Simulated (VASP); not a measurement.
These are PBE GGA, VASP's PBE PAW potentials (set 64) (plane waves; VASP 6.6.1) settings.

The input files of a VASP run:

File KPOINTS:
```
Regular mesh
0
G
 1 1 1
0 0 0
```

File POSCAR:
```
BaHfO3
1
    8.3400000000     0.0000000000     0.0000000000
    0.0000000000     8.3400000000     0.0000000000
    0.0000000000     0.0000000000     4.1700000000
Ba Hf O
4 4 12
Direct
  0.0000000000   0.0000000000   0.0000000000
  0.0000000000   0.5000000000   0.0000000000
  0.5000000000   0.0000000000   0.0000000000
  0.5000000000   0.5000000000   0.0000000000
  0.2500000000   0.2500000000   0.5000000000
  0.2500000000   0.7500000000   0.5000000000
  0.7500000000   0.2500000000   0.5000000000
  0.7500000000   0.7500000000   0.5000000000
  0.2500000000   0.0000000000   0.5000000000
  0.2500000000   0.5000000000   0.5000000000
  0.7500000000   0.0000000000   0.5000000000
  0.7500000000   0.5000000000   0.5000000000
  0.0000000000   0.2500000000   0.5000000000
  0.0000000000   0.7500000000   0.5000000000
  0.5000000000   0.2500000000   0.5000000000
  0.5000000000   0.7500000000   0.5000000000
  0.2500000000   0.2500000000   0.0000000000
  0.2500000000   0.7500000000   0.0000000000
  0.7500000000   0.2500000000   0.0000000000
  0.7500000000   0.7500000000   0.0000000000
```

**INCAR**
```
SYSTEM = BaHfO3
PREC = Accurate
ENCUT = 400
EDIFF = 1E-6
NELM = 100
ALGO = Normal
LREAL = Auto
LASPH = .TRUE.
ISMEAR = 0
SIGMA = 0.01
GGA = PE
LMAXMIX = 6
LWAVE = .FALSE.
LCHARG = .FALSE.
ISIF = 2
```

POTCAR, in this order: Ba_sv Hf_pv O (PBE.64 set). Program: vasp_std.

Task: What will the output report for the largest plane-wave count, number of space-group operations, FFT grid (NGX, NGY, NGZ)?

Result: 
```
Property                                       Value
--------------------------------------  ------------
largest plane-wave count                        5221
number of space-group operations                  16
FFT grid (NGX, NGY, NGZ)                54 × 54 × 28
```

The structure is a typed BaHfO3 crystal. The cell was not relaxed at this level. The k-mesh is coarse (spacing up to 1.51 per Å, 2π included), so energies from this run may not be converged in it. The run is one of a series of settings (2×2×1 supercell of the cubic perovskite cell, LREAL = Auto, KPOINTS 1×1×1 Γ-centred mesh against the base run), some of them coarse on purpose.
